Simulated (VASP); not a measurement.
# Cs3SI (R3) in VASP: notebook

Cs3SI is run at these levels: PBE, PBEsol; tasks: single point.

Everything below comes from runs of VASP 6.6.1. Logs are shortened: lines on timing, memory, paths and dates and some standing lists are left out, and cuts for length are marked.

## (1) The cell of the first run

Symmetry: R3, No. 146, trigonal system. The conventional cell has a = 9.123 Å, b = 9.123 Å, c = 12.292 Å, α = 90.00°, β = 90.00°, γ = 120.00°. Within 4.5 Å of Cs (site symmetry 1) lie 2 S at 3.37 to 3.45 Å and 2 I at 4.03 Å and 4 Cs at 4.37 to 4.48 Å. Within 4.4 Å of S (site symmetry 3) lie 6 Cs at 3.37 to 3.45 Å. Within 5.5 Å of I (site symmetry 3) lie 9 Cs at 4.03 to 5.31 Å and 4 S at 5.39 to 5.42 Å.

## (2) Single point, PBE

File POSCAR:

```
Cs3SI
1.0
    4.5616868310      2.6336911198      4.0971920204
   -4.5616868310      2.6336911198      4.0971920204
    0.0000000000     -5.2673822396      4.0971920204
Cs S I
3 1 1
Direct
    0.3995206194      0.9967343946      0.5430677332
    0.9967343946      0.5430677332      0.3995206194
    0.5430677332      0.3995206194      0.9967343946
    0.4992566223      0.4992566223      0.4992566223
    0.0611149897      0.0611149897      0.0611149897
```

File INCAR.step1:

```
  PREC = Accurate
  ENCUT = 520
  EDIFF = 1E-6
  ISMEAR = 0
  SIGMA = 0.02
  LREAL = False
  LASPH = True
  NELM = 100
  ALGO = Normal
  ISIF = 2
  LWAVE = False
  LCHARG = True
  GGA = PE
  NBANDS = 28
```

File KPOINTS.step1:

```
Automatic mesh
0
Gamma
  6 6 6
```

File INCAR.step2:

```
  PREC = Accurate
  ENCUT = 520
  EDIFF = 1E-6
  ISMEAR = -5
  SIGMA = 0.02
  LREAL = False
  LASPH = True
  NELM = 100
  ALGO = Normal
  ISIF = 2
  LWAVE = False
  LCHARG = False
  GGA = PE
  LORBIT = 10
  NBANDS = 28
  NEDOS = 2001
  ICHARG = 11
```

File KPOINTS.step2:

```
Automatic mesh
0
Gamma
  9 9 9
```

Potentials or basis: VASP PAW PBE potentials, release 64 (Cs_sv, S, I).

Run with:

```console
$ cat potpaw_PBE.64/Cs_sv/POTCAR potpaw_PBE.64/S/POTCAR potpaw_PBE.64/I/POTCAR > POTCAR
$ cp INCAR.step1 INCAR
$ cp KPOINTS.step1 KPOINTS
$ mpirun -np 1 vasp_std > vasp.out
$ cp INCAR.step2 INCAR
$ cp KPOINTS.step2 KPOINTS
$ mpirun -np 1 vasp_std > vasp.out
```

OUTCAR:

```text
PREC = Accurate
   ENCUT = 520
   EDIFF = 1E-6
   ISMEAR = -5
   LREAL = False
   LASPH = True
   NELM = 100
   ISIF = 2
   GGA = PE
   LORBIT = 10
   ICHARG = 11

 ion  position               nearest neighbor table
   1  0.400  0.997  0.543-
   2  0.997  0.543  0.400-
   3  0.543  0.400  0.997-
   4  0.499  0.499  0.499-
   5  0.061  0.061  0.061-

  LATTYP: Found a trigonal (rhomboedric) cell.
 ALAT       =     6.6732524387
 COS(alpha) =     0.0654429425

  Lattice vectors:

 A1 = (   4.5616868310,   2.6336911198,   4.0971920204)
 A2 = (  -4.5616868310,   2.6336911198,   4.0971920204)
 A3 = (   0.0000000000,  -5.2673822396,   4.0971920204)

Analysis of symmetry for initial positions (statically):
=====================================================================
 Subroutine PRICEL returns:
 Original cell was already a primitive cell.

 Routine SETGRP: Setting up the symmetry group for a
 trigonal (rhombohedral) supercell.

 Subroutine GETGRP returns: Found  3 space group operations
 (whereof  3 operations were pure point group operations)
 out of a pool of 12 trial point group operations.

The static configuration has the point symmetry C_3 .

Analysis of symmetry for dynamics (positions and initial velocities):
=====================================================================
 Subroutine PRICEL returns:
 Original cell was already a primitive cell.

 Routine SETGRP: Setting up the symmetry group for a
 trigonal (rhombohedral) supercell.

 Subroutine GETGRP returns: Found  3 space group operations
 (whereof  3 operations were pure point group operations)
 out of a pool of 12 trial point group operations.

The dynamic configuration has the point symmetry C_3 .

 Subroutine INISYM returns: Found  3 space group operations
 (whereof  3 operations are pure point group operations),
 and found     1 'primitive' translations

----------------------------------------------------------------------------------------

                                     Primitive cell

  volume of cell :     295.3438

  direct lattice vectors                    reciprocal lattice vectors
     4.561686831  2.633691120  4.097192020     0.109608577  0.063282541  0.081356532
    -4.561686831  2.633691120  4.097192020    -0.109608577  0.063282541  0.081356532
     0.000000000 -5.267382240  4.097192020     0.000000000 -0.126565082  0.081356532

  length of vectors
     6.673252439  6.673252439  6.673252439     0.150457985  0.150457985  0.150457985

  position of ions in fractional coordinates (direct lattice)
     0.399520619  0.996734395  0.543067733
     0.996734395  0.543067733  0.399520619
     0.543067733  0.399520619  0.996734395
     0.499256622  0.499256622  0.499256622
     0.061114990  0.061114990  0.061114990

  ion indices of the primitive-cell ions
   primitive index   ion index
                 1           1
                 2           2
                 3           3
                 4           4
                 5           5

----------------------------------------------------------------------------------------

 KPOINTS: Automatic mesh

Automatic generation of k-mesh.
 Grid dimensions read from file:
 generate k-points for:    9    9    9

 Generating k-lattice:

  Cartesian coordinates                     Fractional coordinates (reciprocal lattice)
     0.012178731  0.007031393  0.009039615     0.111111111  0.000000000  0.000000000
    -0.012178731  0.007031393  0.009039615     0.000000000  0.111111111  0.000000000
     0.000000000 -0.014062787  0.009039615     0.000000000  0.000000000  0.111111111

  Length of vectors
     0.016717554  0.016717554  0.016717554

  Shift w.r.t. Gamma in fractional coordinates (k-lattice)
     0.000000000  0.000000000  0.000000000

 TETIRR: Found    711 inequivalent tetrahedra from     4374

 Subroutine IBZKPT returns following result:
 ===========================================

 Found    125 irreducible k-points:

 Following reciprocal coordinates:
            Coordinates               Weight
  0.000000  0.000000  0.000000      1.000000
  0.111111 -0.000000  0.000000      6.000000
  0.222222  0.000000  0.000000      6.000000
  0.333333 -0.000000  0.000000      6.000000
  0.444444  0.000000  0.000000      6.000000
  0.111111  0.111111  0.000000      6.000000
[... 16 lines left out ...]
  0.444444  0.222222  0.000000      6.000000
 -0.444444 -0.000000 -0.222222      6.000000
 [... further k-points ...]
   k-points           NKPTS =    125   k-points in BZ     NKDIM =    125   number of bands    NBANDS=     28
   number of dos      NEDOS =   2001   number of ions     NIONS =      5
   total plane-waves  NPLWV = 125000
   dimension x,y,z NGX =    50 NGY =   50 NGZ =   50
   dimension x,y,z NGXF=   100 NGYF=  100 NGZF=  100
   ions per type =               3   1   1
   NGX,Y,Z   is equivalent  to a cutoff of  12.46, 12.46, 12.46 a.u.
   NGXF,Y,Z  is equivalent  to a cutoff of  24.91, 24.91, 24.91 a.u.
 SYSTEM =  unknown system
   PREC   = accura    normal or accurate (medium, high low for compatibility)
   ISTART =      0    job   : 0-new  1-cont  2-samecut
   ICHARG =     11    charge: 1-file 2-atom 10-const
   ISPIN  =      1    spin polarized calculation?
   LNONCOLLINEAR =      F non collinear calculations
   LSORBIT =      F    spin-orbit coupling
   LASPH  =      T    aspherical Exc in radial PAW
   ENCUT  =  520.0 eV  38.22 Ry    6.18 a.u.  12.41 12.41 12.41*2*pi/ulx,y,z
   NELM   =    100;   NELMIN=  2; NELMDL=  0     # of ELM steps
   EDIFF  = 0.1E-05   stopping-criterion for ELM
   LREAL  =      F    real-space projection
   EDIFFG = 0.1E-04   stopping-criterion for IOM
   NSW    =      0    number of steps for IOM
   IBRION =     -1    ionic relax: 0-MD 1-quasi-New 2-CG
   NFREE  =      0    steps in history (QN), initial steepest desc. (CG)
   ISIF   =      2    stress and relaxation
   ISYM   =      2    0-nonsym 1-usesym 2-fastsym
   POTIM  = 0.5000    time-step for ionic-motion
   TEBEG  =    0.0;   TEEND  =   0.0 temperature during run
   PSTRESS=    0.0 pullay stress
   NELECT =      40.0000    total number of electrons
   NUPDOWN=      -1.0000    fix difference up-down
   EMIN   =  10.00;   EMAX   =-10.00  energy-range for DOS
   EFERMI =   0.00;   METHOD = LEGACY
   ISMEAR =    -5;   SIGMA  =   0.02  broadening in eV -4-tet -1-fermi 0-gaus
   EFERMI_NEDOS =   21; number of points for ismear=-14 and -15
   IALGO  =     38    algorithm
   IMIX   =      4    mixing-type and parameters
     AMIX     =   0.40;   BMIX     =  1.00
     AMIX_MAG =   1.60;   BMIX_MAG =  1.00
  volume/ion in A,a.u.               =      59.07       398.62
  Fermi-wavevector in a.u.,A,eV,Ry     =   0.840722  1.588733  9.616772  0.706813
  Thomas-Fermi vector in A             =   1.955150
   LORBIT       =     10    0 simple, 1 ext, 2 COOP (PROOUT), +10 PAW based schemes
   GGA     = PE    functional components
   LHFCALC =     F    Hartree Fock is set to
   AEXX    =    0.0000 exact exchange contribution
   IVDW    =     0    specifies the selected vdW correction
   LEPSILON=     F    determine dielectric tensor
   LRPA    =     F    only Hartree local field effects (RPA)
 non-spin polarized calculation
 Fermi weights with tetrahedron method with Bloechl corrections
  energy-cutoff  :      520.00
  volume of cell :      295.34
 maximum number of plane-waves:      7981
 NGX is ok and might be reduce to    50

 number of electron      40.0000001 magnetization

 Free energy of the ion-electron system (eV)
  ---------------------------------------------------
  ext. energy  EPLUGINS =         0.00000000
  ---------------------------------------------------
  free energy    TOTEN  =       -14.03777187 eV

  energy without entropy =      -14.03777187  energy(sigma->0) =      -14.03777187

 E-fermi :   0.7689     XC(G=0):  -6.4888

 val. band max:        0.7674952609   @ k =   0.1111   0.1111   0.1111
 cond. band min:       2.0193467048   @ k =   0.0000   0.0000   0.0000
 fundamental gap:      1.2518514439
 Fermi energy:         0.7689064559

 k-point     1 :       0.0000    0.0000    0.0000
  band No.  band energies     occupation
      1     -21.1568      2.00000
      2     -21.0990      2.00000
      3     -21.0990      2.00000
      4     -11.6045      2.00000
      5      -9.1106      2.00000
      6      -8.2095      2.00000
[... 20 lines left out ...]
     27       5.1773      0.00000
     28       5.9582      0.00000

 k-point     2 :       0.1111   -0.0000    0.0000
  band No.  band energies     occupation
      1     -21.1554      2.00000
      2     -21.1032      2.00000
      3     -21.0961      2.00000
      4     -11.6054      2.00000
      5      -9.1398      2.00000
      6      -8.2048      2.00000
[... 20 lines left out ...]
     27       5.2022      0.00000
     28       5.8241      0.00000

 k-point     3 :       0.2222    0.0000    0.0000
  band No.  band energies     occupation
      1     -21.1516      2.00000
      2     -21.1087      2.00000
      3     -21.0942      2.00000
      4     -11.6075      2.00000
      5      -9.2066      2.00000
      6      -8.2103      2.00000
[... 20 lines left out ...]
     27       5.2781      0.00000
     28       5.5616      0.00000

 k-point     4 :       0.3333   -0.0000    0.0000
  band No.  band energies     occupation
      1     -21.1460      2.00000
      2     -21.1151      2.00000
      3     -21.0931      2.00000
      4     -11.6099      2.00000
      5      -9.2734      2.00000
      6      -8.2181      2.00000
[... 20 lines left out ...]
     27       5.1802      0.00000
     28       5.3603      0.00000

 k-point     5 :       0.4444    0.0000    0.0000
  band No.  band energies     occupation
      1     -21.1408      2.00000
      2     -21.1207      2.00000
      3     -21.0927      2.00000
      4     -11.6115      2.00000
      5      -9.3129      2.00000
      6      -8.2229      2.00000
[... 20 lines left out ...]
     27       5.0185      0.00000
     28       5.0760      0.00000

 k-point     6 :       0.1111    0.1111    0.0000
  band No.  band energies     occupation
      1     -21.1539      2.00000
      2     -21.1071      2.00000
      3     -21.0936      2.00000
      4     -11.6061      2.00000
      5      -9.1678      2.00000
      6      -8.2114      2.00000
[... 463 lines left out ...]
      5      -9.3561      2.00000
      6      -8.2334      2.00000
[... 20 lines left out ...]
     27       5.0385      0.00000
     28       5.2819      0.00000

 k-point    22 :      -0.3333   -0.0000   -0.2222
  band No.  band energies     occupation
      1     -21.1404      2.00000
      2     -21.1200      2.00000
      3     -21.0935      2.00000
      4     -11.6121      2.00000
      5      -9.3561      2.00000
      6      -8.2334      2.00000
[... 20 lines left out ...]
     27       5.1698      0.00000
     28       5.2913      0.00000

 k-point    23 :       0.4444    0.2222    0.0000
  band No.  band energies     occupation
      1     -21.1364      2.00000
      2     -21.1221      2.00000
      3     -21.0953      2.00000
      4     -11.6136      2.00000
      5      -9.3934      2.00000
      6      -8.2332      2.00000
[... 20 lines left out ...]
     27       4.9768      0.00000
     28       5.1620      0.00000

 k-point    24 :      -0.4444   -0.0000   -0.2222
  band No.  band energies     occupation
      1     -21.1364      2.00000
      2     -21.1221      2.00000
      3     -21.0953      2.00000
      4     -11.6136      2.00000
      5      -9.3934      2.00000
      6      -8.2326      2.00000
[... 20 lines left out ...]
     27       5.0088      0.00000
     28       5.2175      0.00000

 [... further k-points ...]

------------------------ aborting loop because EDIFF is reached ----------------------------------------

  FORCE on cell =-STRESS in cart. coord.  units (eV):
  Direction    XX          YY          ZZ          XY          YZ          ZX
  --------------------------------------------------------------------------------------
  -------------------------------------------------------------------------------------
  Total        0.0753446      0.0753446      0.0342163     -0.0000000      0.0000000      0.0000000
  in kB        0.4087283      0.4087283      0.1856164     -0.0000000      0.0000000      0.0000000
  external PRESSURE =       0.3343577 kB  Pullay stress =       0.0000000 kB

 VOLUME and BASIS-vectors are now :
 -----------------------------------------------------------------------------
  energy-cutoff  :      520.00
  volume of cell :      295.34
      direct lattice vectors                 reciprocal lattice vectors
     4.561686831  2.633691120  4.097192020     0.109608577  0.063282541  0.081356532
    -4.561686831  2.633691120  4.097192020    -0.109608577  0.063282541  0.081356532
     0.000000000 -5.267382240  4.097192020     0.000000000 -0.126565082  0.081356532

 POSITION                                       TOTAL-FORCE (eV/Angst)
 -----------------------------------------------------------------------------------
     -2.72430      0.81676      7.94578        -0.006562     -0.001743     -0.000218
      2.06949      1.95094      7.94578         0.001772      0.006555     -0.000218
      0.65482     -2.76769      7.94578         0.004790     -0.004812     -0.000218
      0.00000      0.00000      6.13665         0.000000     -0.000000      0.003413
      0.00000      0.00000      0.75120         0.000000     -0.000000     -0.002760
 -----------------------------------------------------------------------------------
    total drift:                                0.000000     -0.000000     -0.000161

  FREE ENERGIE OF THE ION-ELECTRON SYSTEM (eV)
  ---------------------------------------------------
  free  energy   TOTEN  =       -14.0377718695 eV

  energy  without entropy=      -14.0377718695  energy(sigma->0) =      -14.03777187

 total charge

# of ion       s       p       d       tot
------------------------------------------
    1        1.836   4.696   0.038   6.571
    2        1.836   4.696   0.038   6.571
    3        1.836   4.696   0.038   6.571
    4        1.325   2.372   0.000   3.697
    5        1.494   2.824   0.001   4.318
--------------------------------------------------
tot          8.327  19.285   0.116  27.728
```

It took 7.4 min on 1 thread of AMD EPYC 9R45 (Zen 5), shared host; peak memory 0.97 GiB.

What came out:

```yaml
Valence_electrons_inside_the_program's_atomic_spheres: Cs 6.57; S 3.70; I 4.32
```

Caveat: spin-orbit coupling is left out, which moves the levels of the heavy elements.

## (3) Single point, PBEsol

POSCAR is that of step 2.

File INCAR.step1:

```
SYSTEM = Cs3SI
PREC     = Accurate       ! precision mode
ENCUT    = 520            ! plane-wave cutoff, eV
EDIFF    = 1E-6           ! SCF threshold, eV
ISMEAR   = 0              ! smearing method
SIGMA    = 0.02           ! smearing width, eV
LREAL    = .FALSE.        ! projectors in reciprocal space
LASPH    = .TRUE.         ! aspherical terms in the spheres
NELM     = 100            ! most SCF steps
ALGO     = Normal         ! electronic algorithm
ISIF     = 2              ! what is computed and relaxed
LWAVE    = .FALSE.        ! write WAVECAR
LCHARG   = .TRUE.         ! write CHGCAR
GGA      = PS             ! functional
NBANDS   = 28             ! bands
```

File KPOINTS.step1:

```
Automatic mesh
0
G
  6 6 6
  0 0 0
```

File INCAR.step2:

```
SYSTEM = Cs3SI
PREC     = Accurate       ! precision mode
ENCUT    = 520            ! plane-wave cutoff, eV
EDIFF    = 1E-6           ! SCF threshold, eV
ISMEAR   = -5             ! smearing method
SIGMA    = 0.02           ! smearing width, eV
LREAL    = .FALSE.        ! projectors in reciprocal space
LASPH    = .TRUE.         ! aspherical terms in the spheres
NELM     = 100            ! most SCF steps
ALGO     = Normal         ! electronic algorithm
ISIF     = 2              ! what is computed and relaxed
LWAVE    = .FALSE.        ! write WAVECAR
LCHARG   = .FALSE.        ! write CHGCAR
GGA      = PS             ! functional
LORBIT   = 11             ! projections on sites
NEDOS    = 1001           ! points of the DOS
ICHARG   = 11             ! starting density
```

File KPOINTS.step2:

```
Automatic mesh
0
G
  9 9 9
  0 0 0
```

Potentials or basis: VASP PAW PBE potentials, release 64 (Cs_sv, S, I).

Run with:

```console
$ cat potpaw_PBE.64/Cs_sv/POTCAR potpaw_PBE.64/S/POTCAR potpaw_PBE.64/I/POTCAR > POTCAR
$ cp INCAR.step1 INCAR
$ cp KPOINTS.step1 KPOINTS
$ mpirun -np 1 vasp_std > vasp.out
$ cp INCAR.step2 INCAR
$ cp KPOINTS.step2 KPOINTS
$ mpirun -np 1 vasp_std > vasp.out
```

It took 6.8 min on 1 thread of AMD EPYC 9R45 (Zen 5), shared host; peak memory 0.91 GiB.

The run converged. Its results:

```yaml
Valence_electrons_inside_the_program's_atomic_spheres: Cs 6.57; S 3.67; I 4.30
```

Levels at points of the mesh, in eV from the valence-band top:
| k point | band 17 | band 18 | band 19 | band 20 | band 21 | band 22 | band 23 | band 24 |
| --- | --- | --- | --- | --- | --- | --- | --- | --- |
| (0.00, 0.00, 0.00) | -2.45 | -0.11 | -0.11 | -0.02 | 1.26 | 2.79 | 2.79 | 3.23 |

Caveat: the PAW data sets were made with another functional, which shifts forces and pressure a little; spin-orbit coupling is left out, which moves the levels of the heavy elements.
